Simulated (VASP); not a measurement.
# H16CO10 in VASP: further runs, part 2 of 2

VASP 6.6.1. Earlier steps stand in the parts before.

**4. Single point, PBE+D3(BJ)**

This run uses another cell than the first one, of 6.76 Å³/atom, 0.542 times its volume.

Input file INCAR:

```
SYSTEM = H16CO10
PREC = Accurate ; ENCUT = 520
EDIFF = 1E-7 ; ISMEAR = -1
SIGMA = 0.05 ; LREAL = Auto
LASPH = .True. ; NELM = 100
ALGO = Normal ; ISIF = 2
LWAVE = .False. ; LCHARG = .True.
GGA = PE ; IVDW = 12
LELF = .True. ; LVHAR = .True.
NBANDS = 59
```

Input file KPOINTS:

```
Automatic mesh
0
Gamma
  1 1 1
  0 0 0
```

Input file POSCAR:

```
H16CO10
1.0
    5.9744320000      0.0000000000      0.0000000000
    0.0000000000      5.7543510000      0.0000000000
    0.0000000000      0.0000000000      5.3106530000
O H C
10 16 1
Direct
    0.7114316474      0.8762934343      0.9923638392
    0.0225126004      0.1814279317     -0.0943198511
    0.4696513409      0.1539878259      0.5723966525
    1.0284492317      0.6982021083      0.2500822404
    0.1784270036      0.8946621435      0.6879756595
    0.4525451122      0.4859453308      0.1684538606
    0.4229188649      0.5930121399      0.6599941664
    0.3475811592      0.9903810178      0.1493789935
    0.8300872786      0.4503548706      0.6751147175
    0.8301207546      0.1856334450      0.3618575719
    0.5948850033      1.0520387095      0.6051798150
    0.8262375402      0.9924837745      0.9476424086
    0.1293009946      0.6011972506      0.1455188279
   -0.0213409409      0.3007463396      0.0251758117
    0.3727551004      0.0490759080      0.3112988177
    0.3227252398      0.0471469328      0.6169862727
    1.3015630607      0.8511646231      0.2488582854
    0.8860591266      0.7369032581      0.1592459534
    0.2646276667      0.7329757952      0.6341216419
    0.0385308595      0.9306523012      0.5736959278
    0.5097388338      0.3418109184      0.2502705411
    0.5599360743      0.5999981579      0.2254713309
    0.4830752112      0.5807431629      0.8266026796
    0.3989500592      0.4070658881      0.6257045979
    0.5872692166      0.9712998043      0.0589569682
    0.1612538230      1.1383907586     -0.0201858416
    0.8462059657      0.3104607279      0.5364312072
```

On the command line:

```console
$ cat potpaw_PBE.64/O/POTCAR potpaw_PBE.64/H/POTCAR potpaw_PBE.64/C/POTCAR > POTCAR
$ mpirun -np 1 vasp_gam > vasp.out
```

It took 31 s on 1 thread of Intel Xeon Platinum 8488C (Sapphire Rapids), shared host; peak memory 0.26 GiB.

Results (log left out):

| Quantity | Value |
| --- | --- |
| Free energy | -135.7703 eV |
| Pressure | 15.7 GPa |
| Largest force | 9.134 eV/Å |
| Band gap on the k mesh | 4.61 eV, direct |
| Dispersion energy per atom | -0.060 eV |

Forces on the atoms (eV/Å):
```
O    0.348 -0.341 -0.863
O   -0.748  1.636  0.667
O   -0.651  0.424 -0.139
O    0.212 -1.532  0.108
O   -2.850  0.129 -2.785
O    0.784 -1.519 -0.053
O   -0.366 -3.602 -1.116
O   -0.934 -1.562 -0.320
O   -0.726  7.044  5.768
O    1.146 -1.233 -0.436
H   -0.044 -0.179  0.363
H    0.759 -0.057  0.039
H   -0.688  0.442  0.263
H   -0.456  0.319 -0.220
H    1.182  3.067  2.181
H   -0.152 -0.389  1.015
H   -0.973 -0.551 -1.930
H    0.501  0.312 -0.418
H   -0.515  0.532  0.758
H    2.420 -1.154  1.592
H   -0.574  0.837 -0.390
H    0.160  0.288 -0.030
H    0.241  0.577  0.899
H    0.752  2.487  0.233
H   -0.475 -0.544  0.027
H    1.429 -1.541  0.565
C    0.217 -3.889 -5.780
```

Stress tensor (GPa, compression positive):
```
14.15 -1.54 -2.03
-1.54 16.78  8.56
-2.03  8.56 16.30
```

Levels at points of the mesh, in eV from the valence-band top:
```csv
k point,band 36,band 37,band 38,band 39,band 40,band 41,band 42,band 43,band 44,band 45
"(0.00, 0.00, 0.00)",-0.51,-0.43,-0.23,-0.17,0.00,4.61,6.30,6.62,8.25,8.35
```

Caveat: the standard files for N, O and F lose accuracy on very short bonds; so large a pressure means that the cell lies far from this level's equilibrium, or that cutoff or potentials fall short. A hybrid or GW would open this gap; PBE tends to underestimate it.

**5. Single point, PBE+D3(BJ)**

This run uses another cell than the first one, of 5.84 Å³/atom, 0.469 times its volume.

Input file INCAR:

```
SYSTEM = H16CO10
ALGO = Fast
EDIFF = 1E-6
ENCUT = 520
GGA = PE
ISIF = 2
ISMEAR = -1
IVDW = 12
LASPH = .True.
LCHARG = .True.
LELF = .True.
LREAL = Auto
LVHAR = .True.
LWAVE = .False.
NBANDS = 59
NELM = 100
PREC = Accurate
SIGMA = 0.05
```

Input file KPOINTS:

```
k-points
0
Gamma
  1 1 1
  0 0 0
```

Input file POSCAR:

```
H16CO10
1.0
    5.5985180000      0.0000000000      0.0000000000
    0.0000000000      5.5586220000      0.0000000000
    0.0000000000      0.0000000000      5.0678200000
O H C
10 16 1
Direct
    0.7088304441      0.9434172714      0.9149298910
    0.0479412587      0.2113833249     -0.1284181364
    0.4415811470      0.1913243966      0.6152349531
    1.0488847227      0.6044303786      0.0959584200
    0.0845402301      0.8755767167      0.6208192083
    0.5161723156      0.4089682659      0.1127506502
    0.4351330120      0.6612790004      0.6195366055
    0.3327487739      0.9778322757      0.1741379923
    0.8152514648      0.5221617876      0.6049543985
    0.8542082030      0.1737301079      0.3412710002
    0.5583799141      1.1062453968      0.7368454286
    0.8969695194      1.1374581686      0.9543748594
    0.2184863923      0.6557200688      0.1105406269
    0.0340625858      0.3832784456     -0.0678003560
    0.4794125874      0.0891767780      0.4678540280
    0.0970256772      0.0637927889      0.6646447585
    1.2185724865      0.9801529948      0.3233934907
    0.9619510020      0.7478831984      0.1255569456
    0.2263456150      0.7388881633      0.6288700072
   -0.0777348577      0.8437882626      0.6185499880
    0.4534950142      0.3314490534      0.2676890655
    0.5915136827      0.5617219520      0.1762296214
    0.5285505914      0.7832696665      0.7049579504
    0.4651766771      0.4926580725      0.6814961857
    0.5914779590      1.0151616714      0.0331108840
    0.2464044949      1.1298123888      0.0357155542
    0.8683548039      0.3423870161      0.4797921000
```

On the command line:

```console
$ cat potpaw_PBE.64/O/POTCAR potpaw_PBE.64/H/POTCAR potpaw_PBE.64/C/POTCAR > POTCAR
$ mpirun -np 1 vasp_gam > vasp.out
```

It took 25 s on 1 thread of Intel Xeon Platinum 8488C (Sapphire Rapids), shared host; peak memory 0.28 GiB.

It converged, with:

| Quantity | Value |
| --- | --- |
| Free energy | -135.1641 eV |
| Pressure | 15.2 GPa |
| Largest force | 4.686 eV/Å |
| Band gap on the k mesh | 3.60 eV, direct |
| Dispersion energy per atom | -0.072 eV |

Forces on the atoms (eV/Å):
```
O   -0.012  0.101 -0.464
O    1.025  1.643  1.073
O    0.251  0.153  0.333
O    1.670 -1.114  0.458
O    1.609  1.634 -1.202
O    0.654  2.100 -0.505
O   -2.254 -1.621 -0.990
O   -2.050  2.035 -0.680
O    2.039 -3.505 -2.348
O    0.813 -0.077  0.674
H    0.339  0.187  0.830
H   -0.400 -1.303 -0.890
H   -0.524 -0.093 -0.082
H    0.312  0.511 -0.127
H   -0.313 -0.183 -1.313
H    0.539 -1.318  0.988
H    0.288 -0.270 -0.612
H   -1.301  1.339 -0.465
H    0.969 -0.115  0.169
H   -2.366 -1.003  0.417
H   -0.089  0.118  0.520
H   -0.679 -0.946 -0.459
H    1.473  0.433  1.748
H   -0.124  0.907 -0.093
H    0.122 -0.698  0.404
H    0.232 -2.453  1.180
C   -2.223  3.537  1.438
```

Stress tensor (GPa, compression positive):
```
21.53  1.07 -0.88
 1.07 13.09  0.12
-0.88  0.12 10.96
```

Levels at points of the mesh, in eV from the valence-band top:
| k point | band 38 | band 39 | band 40 | band 41 | band 42 | band 43 |
| --- | --- | --- | --- | --- | --- | --- |
| (0.00, 0.00, 0.00) | -0.97 | -0.37 | 0.00 | 3.60 | 4.98 | 5.45 |

Caveat: the standard files for N, O and F lose accuracy on very short bonds; so large a pressure means that the cell lies far from this level's equilibrium, or that cutoff or potentials fall short. A hybrid or GW would open this gap; PBE tends to underestimate it.

**6. Summary**

| cell | gap on the mesh (eV) | pressure (GPa) | largest force (eV/Å) |
| --- | --- | --- | --- |
| P1, 12.47 Å³/atom | 4.63 | -0.2 | 0.58 |
| P1, 5.0 Å³/atom | 3.90 | 42.6 | 5.23 |
| P1, 6.76 Å³/atom | 4.61 | 15.7 | 9.13 |
| P1, 5.84 Å³/atom | 3.60 | 15.2 | 4.69 |

Alike in all rows: task single point; level PBE+D3(BJ); potentials or basis VASP PAW PBE potentials, release 64 (O, H, C); no spin polarisation; k mesh 1 × 1 × 1; cutoff (eV) 520; smearing fermi-dirac 0.05 eV.

On the cell as given the gap runs from 3.60 eV (PBE+D3(BJ)) to 4.63 eV (PBE+D3(BJ)).

Caveats: the standard files for N, O and F lose accuracy on very short bonds; so large a pressure means that the cell lies far from this level's equilibrium, or that cutoff or potentials fall short (some runs); the pressure on the cell as given is tens of GPa (some runs).

Total energies depend on the potentials used, so only differences within one code and one set of settings carry meaning.
